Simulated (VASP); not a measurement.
Method: r2SCAN meta-GGA, VASP's PBE PAW potentials (set 64) (plane waves; VASP). Each cell was relaxed at this level, without spin-orbit coupling.

**Question.** Which of these comes out without a gap?
A. GaP, F-43m (216)
B. Li2Se, Fm-3m (225)
C. BaHfO3, Pm-3m (221)
D. ZrB2, P6/mmm (191)

**Answer.** D, ZrB2, P6/mmm (191). The others have gaps of 4.12 eV (BaHfO3, Pm-3m (221)), 1.85 eV (GaP, F-43m (216)), 3.45 eV (Li2Se, Fm-3m (225)).
